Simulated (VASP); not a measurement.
Set up this calculation in VASP 6.6.1, as the native input.

* Task: single point
* Functional: PBE
* Potentials or basis: VASP PAW PBE potentials, release 64 (Zr_sv, Sn_d, Pd, Hf_pv, Zn)
* Cutoff: 520 eV
* k mesh: 4 × 4 × 2
* Occupations: fermi-dirac, width 0.05 eV
* Spin: no spin polarisation
* Dipole correction: no
* Further INCAR settings: ALGO = Fast; EDIFF = 1e-07; NBANDS = 62

The structure of Hf2ZrZn4SnPd (an interface model) lies in POSCAR:

```
Hf2ZrZn4SnPd
1.0
    4.8508330000     -0.1352380000     -0.1079250000
   -2.5425360000      4.3772500000      0.0276370000
   -0.2015380000     -0.0567650000      8.9121190000
Zr Sn Pd Hf Zn
1 1 1 2 4
Direct
    0.0704195375      0.7751937585      0.0928826241
    0.4027842686      0.4674578464      0.1885689991
    0.7913366317      0.1242395197      0.2639769956
    0.5126474666      0.5697315304      0.4873588209
    0.2070925004      0.9002234899      0.6536509422
    0.1688239610      0.3612234205      0.8692469428
    0.7132710001      0.3896721486      0.8267078125
    0.8023014207      0.1461607805      0.5685834015
    0.6156854242      0.8285692962      0.8230403656
```

The cell was built by a generator and needn't be a form met in nature.

These files were run (other wordings do the same):

INCAR

```
SYSTEM = Hf2ZrZn4SnPd
PREC = Accurate
ENCUT = 520
EDIFF = 1E-7
ISMEAR = -1
SIGMA = 0.05
LREAL = .FALSE.
LASPH = .TRUE.
NELM = 100
ALGO = Fast
ISIF = 2
LWAVE = .FALSE.
LCHARG = .TRUE.
GGA = PE
LELF = .TRUE.
LVHAR = .TRUE.
NBANDS = 62
```

KPOINTS

```
regular mesh
0
G
  4 4 2
  0 0 0
```

Potentials or basis: VASP PAW PBE potentials, release 64 (Zr_sv, Sn_d, Pd, Hf_pv, Zn).

Launch:

```console
$ cat potpaw_PBE.64/Zr_sv/POTCAR potpaw_PBE.64/Sn_d/POTCAR potpaw_PBE.64/Pd/POTCAR potpaw_PBE.64/Hf_pv/POTCAR potpaw_PBE.64/Zn/POTCAR > POTCAR
$ mpirun -np 1 vasp_std > vasp.out
```

It gave:

```json
{
  "Pressure": "-0.4 GPa",
  "Largest force": "2.147 eV/Å",
  "Band gap on the k mesh": "none (metal or under the smearing width)"
}
```

Caveat: the k mesh is coarse (spacing up to 0.38 Å⁻¹), so the values aren't converged.

Wall time 11 min on 1 thread of Intel(R) Xeon(R) Platinum 8488C (Sapphire Rapids), with other jobs on the host, peak memory 0.47 GiB.
